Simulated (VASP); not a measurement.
These are PBEsol GGA, VASP's PBE PAW potentials (set 64) (plane waves; VASP) values and carry that method's errors.

A VASP calculation is set up with these files.

INCAR:
```
LCHARG = .FALSE.
GGA = PS
NELM = 100   ! most electronic steps
ISMEAR = 0
LEPSILON = .TRUE.
SIGMA = 0.01   ! width (eV)
ENCUT = 520   ! plane-wave cut-off (eV)
LREAL = .FALSE.   ! projection in real space or not
EDIFF = 1E-8   ! SCF stop (eV)
ALGO = Normal
LWAVE = .FALSE.
LASPH = .TRUE.
PREC = Accurate
SYSTEM = LuN
LMAXMIX = 6   ! l cut-off of mixed one-centre charges
```

**POSCAR**
```
LuN
1
    0.0000000000     2.3495251468     2.3495251468
    2.3495251468     0.0000000000     2.3495251468
    2.3495251468     2.3495251468     0.0000000000
Lu N
1 1
Direct
  0.0000000000   0.0000000000   0.0000000000
  0.5000000000   0.5000000000   0.5000000000
```

**KPOINTS**
```
Automatic mesh
0
Gamma
10 10 10
0 0 0
```

POTCAR, in this order: Lu_3 N (PBE.64 set). Program: vasp_std.

The resulting files:

### OUTCAR
```


 HEAD OF MICROSCOPIC STATIC DIELECTRIC TENSOR (INDEPENDENT PARTICLE, excluding Hartree and local field effects)
 ------------------------------------------------------
          19.506489     0.000000     0.000000
           0.000000    19.506489    -0.000000
           0.000000     0.000000    19.506489
 ------------------------------------------------------

 MACROSCOPIC STATIC DIELECTRIC TENSOR (including local field effects in DFT)
 ------------------------------------------------------
          19.116763    -0.000000    -0.000000
          -0.000000    19.116763    -0.000000
          -0.000000     0.000000    19.116763
 ------------------------------------------------------

 PIEZOELECTRIC TENSOR (including local field effects)  for field in x, y, z        (e  Angst)
          XX          YY          ZZ          XY          YZ          ZX
  --------------------------------------------------------------------------------
  x     0.00000     0.00000     0.00000     0.00000     0.00000     0.00000
  y     0.00000     0.00000     0.00000     0.00000     0.00000     0.00000
  z     0.00000     0.00000     0.00000     0.00000     0.00000     0.00000

 PIEZOELECTRIC TENSOR (including local field effects)  for field in x, y, z        (C/m^2)
          XX          YY          ZZ          XY          YZ          ZX
  --------------------------------------------------------------------------------
  x     0.00000     0.00000     0.00000     0.00000     0.00000     0.00000
  y     0.00000     0.00000     0.00000     0.00000     0.00000     0.00000
  z     0.00000     0.00000     0.00000     0.00000     0.00000     0.00000

 BORN EFFECTIVE CHARGES (including local field effects) (in |e|, cummulative output)
 ---------------------------------------------------------------------------------
 ion    1
    1     5.23915     0.00000     0.00000
    2     0.00000     5.23915     0.00000
    3     0.00000     0.00000     5.23915
 ion    2
    1    -5.23915     0.00000     0.00000
    2     0.00000    -5.23915     0.00000
    3     0.00000     0.00000    -5.23915
```
(Selected blocks of OUTCAR.)

The dielectric response may not be converged in the k-mesh; for small gaps it tends to come out too large.

The structure comes from a computed database's LuN entry (Fm-3m); how it stands against other phases isn't given here. It was relaxed first.
